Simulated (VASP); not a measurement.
A convergence study with VASP on Mg$_{2}$Ge (antifluorite): a few settings are varied, all else stays as given below, so the limit is that of these other settings. The cell's lengths are 1 % over those of the tabulated start and one atom is moved, so it is off equilibrium.

```
Mg2Ge
1.0
    0.00000     3.22695     3.22695
    3.22695     0.00000     3.22695
    3.22695     3.22695     0.00000
Mg Ge
2 1
Direct
  0.25000   0.25000   0.25000
  0.75000   0.75000   0.75000
  0.99061   0.00939   0.00939
```

Calculation: PBE GGA, VASP's PBE PAW potentials (set 64) (plane waves; VASP 6.6.1). The last row used: 550 eV cut-off, 5×5×5 Γ-centred mesh, Gaussian smearing of 0.050 eV, potentials Mg Ge_d.

| setting | E (eV/atom) | pressure (GPa) | electronic steps |
|---|---|---|---|
| ALGO = Normal, EDIFF = 1E-2 | -2.7614 | 5.69 | 8 |
| ALGO = Normal, EDIFF = 1E-3 | -2.7614 | -0.85 | 9 |
| ALGO = Normal, EDIFF = 1E-4 | -2.7614 | -1.16 | 10 |
| ALGO = Normal, EDIFF = 1E-5 | -2.7614 | -0.81 | 11 |
| ALGO = Normal, EDIFF = 1E-6 | -2.7614 | -0.94 | 12 |
| ALGO = Normal, EDIFF = 1E-7 | -2.7614 | -0.92 | 14 |
| ALGO = Normal, EDIFF = 1E-8 | -2.7614 | -0.92 | 16 |
| ALGO = Normal, EDIFF = 1E-9 | -2.7614 | -0.92 | 18 |
| ALGO = Fast, EDIFF = 1E-2 | -2.7614 | 6.95 | 8 |
| ALGO = Fast, EDIFF = 1E-3 | -2.7614 | -1.42 | 9 |
| ALGO = Fast, EDIFF = 1E-4 | -2.7614 | -0.40 | 11 |
| ALGO = Fast, EDIFF = 1E-5 | -2.7614 | -0.83 | 12 |
| ALGO = Fast, EDIFF = 1E-6 | -2.7614 | -0.85 | 13 |
| ALGO = Fast, EDIFF = 1E-7 | -2.7614 | -0.94 | 15 |
| ALGO = Fast, EDIFF = 1E-8 | -2.7614 | -0.92 | 19 |
| ALGO = Fast, EDIFF = 1E-9 | -2.7614 | -0.92 | 19 |
| ALGO = All, EDIFF = 1E-2 | -2.7611 | -0.73 | 10 |
| ALGO = All, EDIFF = 1E-3 | -2.7613 | -1.07 | 11 |
| ALGO = All, EDIFF = 1E-4 | -2.7614 | -0.83 | 13 |
| ALGO = All, EDIFF = 1E-5 | -2.7614 | -0.92 | 14 |
| ALGO = All, EDIFF = 1E-6 | -2.7614 | -0.89 | 16 |
| ALGO = All, EDIFF = 1E-7 | -2.7614 | -0.92 | 18 |
| ALGO = All, EDIFF = 1E-8 | -2.7614 | -0.92 | 19 |
| ALGO = All, EDIFF = 1E-9 | -2.7614 | -0.92 | 21 |

Left out are rungs that failed or repeat a setting and relaxations that didn't move; long series are thinned to 24 rows.

The compound is Mg2Ge in the antifluorite structure. The cell was not relaxed at this level, it is distorted from the ideal structure.
